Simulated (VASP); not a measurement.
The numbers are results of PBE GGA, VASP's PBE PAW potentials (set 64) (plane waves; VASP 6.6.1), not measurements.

VASP ran on this input.

POSCAR:
```
Ba(110) slab
1.0
  4.3536587036   0.0000000000   0.0000000000
 -1.4512192341   4.1046685071   0.0000000000
  0.0000000000   0.0000000000  29.2404168615
Ba
4
Cart
  2.9024392192   1.0261671268   9.3204423642
  0.0000002503   3.0785013803  12.8106499756
  2.9024392192   1.0261671268  16.4297668859
  0.0000002503   3.0785013803  19.9199744973
```

File KPOINTS:
```
Automatic mesh
0
Gamma
7 7 1
0 0 0
```

**INCAR**
```
SYSTEM = Ba(110) slab
PREC = Normal
ENCUT = 400
EDIFF = 1E-6
NELM = 100
ALGO = Normal
LREAL = .FALSE.
LASPH = .TRUE.
ISMEAR = 1
SIGMA = 0.1
GGA = PE
LMAXMIX = 4
LWAVE = .FALSE.
LCHARG = .FALSE.
NELMIN = 4
LDIPOL = .TRUE.
IDIPOL = 3
DIPOL = 0.5 0.5 0.5
LVHAR = .TRUE.
LORBIT = 11
```

POTCAR, in this order: Ba_sv (PBE.64 set). Program: vasp_std. Read from the step before: WAVECAR.

Output of the run:

**OUTCAR**
```
 ion  position               nearest neighbor table
   1  0.750  0.250  0.319-   2 4.30   2 4.30
   2  0.250  0.750  0.438-   1 4.30   1 4.30   3 4.41   3 4.41
   3  0.750  0.250  0.562-   4 4.30   4 4.30   2 4.41   2 4.41
   4  0.250  0.750  0.681-   3 4.30   3 4.30
  LATTYP: Found a base centered orthorhombic cell.
 ALAT       =     5.0271720109
 B/A-ratio  =     1.4142134864
 C/A-ratio  =     5.8164743116
 Subroutine PRICEL returns:
 Original cell was already a primitive cell.
 Subroutine GETGRP returns: Found  8 space group operations
The static configuration has the point symmetry C_2h.
 The point group associated with its full space group is D_2h.
The dynamic configuration has the point symmetry C_2h.
 Subroutine INISYM returns: Found  8 space group operations
 Subroutine IBZKPT returns following result:
 Found     16 irreducible k-points:

 Following reciprocal coordinates:
            Coordinates               Weight
  0.000000  0.000000  0.000000      1.000000
  0.142857  0.000000  0.000000      4.000000
  0.285714 -0.000000  0.000000      4.000000
  0.428571  0.000000  0.000000      4.000000
...
```

File OSZICAR:
```
       N       E                     dE             d eps       ncg     rms          rms(c)
DAV:   1    -0.693139031902E+01   -0.69314E+01   -0.42458E-03  1024   0.956E-02    0.529E-02
DAV:   2    -0.693190458473E+01   -0.51427E-03   -0.24058E-02  1024   0.236E-01    0.825E-02
DAV:   3    -0.693093569850E+01    0.96889E-03   -0.83578E-03  1024   0.143E-01    0.624E-03
DAV:   4    -0.693095359278E+01   -0.17894E-04   -0.19817E-04   992   0.276E-02    0.202E-03
DAV:   5    -0.693095444182E+01   -0.84905E-06   -0.90057E-06   744   0.501E-03
   1 F= -.69309544E+01 E0= -.69297426E+01  d E =-.363561E-02
```

File OUTCAR:
```
------------------------ aborting loop because EDIFF is reached ----------------------------------------
  FORCE on cell =-STRESS in cart. coord.  units (eV):
  Direction    XX          YY          ZZ          XY          YZ          ZX
  --------------------------------------------------------------------------------------
  Total        0.0222793     -0.1729029     -0.3034660     -0.2760294      0.0000000      0.0000000
  in kB        0.0683119     -0.5301475     -0.9304747     -0.8463497      0.0000000      0.0000000
  external PRESSURE =      -0.4641034 kB  Pullay stress =       0.0000000 kB
  volume of cell :      522.54
      direct lattice vectors                 reciprocal lattice vectors
     4.353658704  0.000000000  0.000000000     0.229691868  0.081208326  0.000000000
    -1.451219234  4.104668507  0.000000000     0.000000000  0.243625033  0.000000000
     0.000000000  0.000000000 29.240416862     0.000000000  0.000000000  0.034199239
 POSITION                                       TOTAL-FORCE (eV/Angst)
 -----------------------------------------------------------------------------------
      2.90244      1.02617      9.32044        -0.000000      0.000000      0.020638
      0.00000      3.07850     12.81065        -0.000000     -0.000000      0.020775
      2.90244      1.02617     16.42977         0.000000      0.000000     -0.020775
      0.00000      3.07850     19.91997         0.000000      0.000000     -0.020638
 -----------------------------------------------------------------------------------
    total drift:                                0.000000      0.000000      0.000000
  FREE ENERGIE OF THE ION-ELECTRON SYSTEM (eV)
  ---------------------------------------------------
  free  energy   TOTEN  =        -6.9309544418 eV

  energy  without entropy=       -6.9273188300  energy(sigma->0) =       -6.92974257

 total charge

# of ion       s       p       d       tot
------------------------------------------
    1        2.073   5.551   0.255   7.878
    2        2.068   5.550   0.274   7.892
    3        2.068   5.550   0.274   7.892
    4        2.073   5.551   0.255   7.878
--------------------------------------------------
tot          8.281  22.202   1.058  31.540
```
(Selected blocks of OUTCAR.)

File OUTCAR:
```
 val. band max:       -0.3556471051   @ k =   0.4286   0.4286   0.0000

 cond. band min:      -0.3423066204   @ k =   0.2857   0.1429   0.0000


 Fermi energy:        -0.3546690403

 k-point     1 :       0.0000    0.0000    0.0000
  band No.  band energies     occupation
      1     -29.5862      2.00000
      2     -29.5862      2.00000
      3     -29.2000      2.00000
      4     -29.1819      2.00000
      5     -14.8773      2.00000
      6     -14.8665      2.00000
      7     -14.5814      2.00000
      8     -14.5806      2.00000
      9     -14.5269      2.00000
     10     -14.5269      2.00000
     11     -14.4643      2.00000
     12     -14.2700      2.00000
     13     -14.2630      2.00000
     14     -14.2010      2.00000
     15     -14.1666      2.00000
     16     -14.1651      2.00000
     17      -2.9387      2.00000
     18      -2.5205      2.00000
     19      -1.8978      2.00000
     20      -1.3898      2.00000
     21       0.0693     -0.00000
     22       0.0843     -0.00000
     23       0.3592     -0.00000
     24       0.4831     -0.00000

 k-point     2 :       0.1429    0.0000    0.0000
  band No.  band energies     occupation
      1     -29.5823      2.00000
      2     -29.5823      2.00000
      3     -29.1952      2.00000
      4     -29.1789      2.00000
      5     -14.8650      2.00000
      6     -14.8584      2.00000
      7     -14.6332      2.00000
      8     -14.6284      2.00000
      9     -14.5483      2.00000
     10     -14.5478      2.00000
     11     -14.4505      2.00000
     12     -14.3156      2.00000
     13     -14.2541      2.00000
     14     -14.2459      2.00000
     15     -14.1928      2.00000
     16     -14.1824      2.00000
     17      -2.6664      2.00000
     18      -2.2617      2.00000
     19      -1.6491      2.00000
     20      -1.1222      2.00000
     21       0.0962     -0.00000
     22       0.1460     -0.00000
     23       0.3508     -0.00000
     24       0.4176     -0.00000
...
```

Unless said otherwise, spin-orbit coupling is left out, though it shifts the bands of the heavy elements here.

The cell is a thin slab with vacuum, built from Ba (bcc): (110) face.
